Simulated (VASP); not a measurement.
VASP runs on ZnCu₂SnSe₄ (space group I-4) share one base input (PBE GGA, plane waves, VASP's PBE PAW potentials (set 64)) and change the settings named in each case.

**INCAR**
```
ALGO  =  Normal
EDIFF  =  1E-6
ENCUT  =  300
GGA  =  PE
ISIF  =  2
ISMEAR  =  1
LASPH  =  T
LCHARG  =  F
LMAXMIX  =  4
LREAL  =  F
LWAVE  =  F
NELM  =  100
PREC  =  Accurate
SIGMA  =  0.05
SYSTEM  =  ZnCu2SnSe4
```

KPOINTS:
```
Automatic mesh
0
Gamma
4 4 4
0 0 0
```

File POSCAR:
```
ZnCu2SnSe4
11.3970060
 -0.2513693509   0.2513693509   0.5000000000
  0.2513693509  -0.2513693509   0.5000000000
  0.2513693509   0.2513693509  -0.5000000000
Zn Cu Sn Se
1 2 1 4
Cartesian
  0.0000000000   0.2513693509   0.2500000000
  0.2513693509   0.0000000000   0.2500000000
  0.0000000000   0.0000000000   0.0000000000
  0.0000000000   0.0000000000   0.5000000000
  0.1339848914   0.1305763230   0.3700200000
  0.3819456739   0.1173844595   0.1299800000
  0.1173844595   0.1207930279  -0.1299800000
 -0.1305763230   0.1339848914   0.6299800000
```

POTCAR, in this order: Zn Cu Sn_d Se (PBE.64 set). Program: vasp_std.

```tsv
change	E(σ→0) (eV/atom)	pressure (GPa)	largest force (eV/Å)	−TS (eV)
base run	-3.6944	1.21	0.125	-0.0003
KPOINTS 1×1×1 Γ-centred mesh	-3.4137	5.18	0.783	-0.0400
KPOINTS 2×2×2 Γ-centred mesh	-3.6670	1.74	0.174	-0.0035
KPOINTS 3×3×3 Γ-centred mesh	-3.6904	1.28	0.130	-0.0007
KPOINTS 5×5×5 Γ-centred mesh	-3.6951	1.18	0.124	-0.0001
KPOINTS 6×6×6 Γ-centred mesh	-3.6953	1.17	0.123	0.0000
KPOINTS 7×7×7 Γ-centred mesh	-3.6954	1.18	0.123	0.0002
KPOINTS 8×8×8 Γ-centred mesh	-3.6954	1.16	0.123	0.0001
KPOINTS 9×9×9 Γ-centred mesh	-3.6954	1.16	0.122	0.0001
KPOINTS 11×11×11 Γ-centred mesh	-3.6954	1.15	0.122	0.0001
KPOINTS 13×13×13 Γ-centred mesh	-3.6955	1.16	0.122	0.0001
KPOINTS 16×16×16 Γ-centred mesh	-3.6954	1.15	0.122	0.0001
```
 Energies of different potentials or functionals have different zeros.  Unless said otherwise, spin-orbit coupling is left out, though it shifts the bands of the heavy elements here. At 300 eV the pressure can carry a Pulay error.

Left out are runs that ran out of time, are held back, or changed the cell or the kind of run, fixed moments of cells without a moment, rows past the twelfth, gaps on odd meshes, pressures of charged cells and columns that move by less than the noise.

The structure comes from a computed database's ZnCu2SnSe4 entry. The cell was not relaxed at this level, forces remain on its atoms, its lattice was scaled by up to 2.5 %.
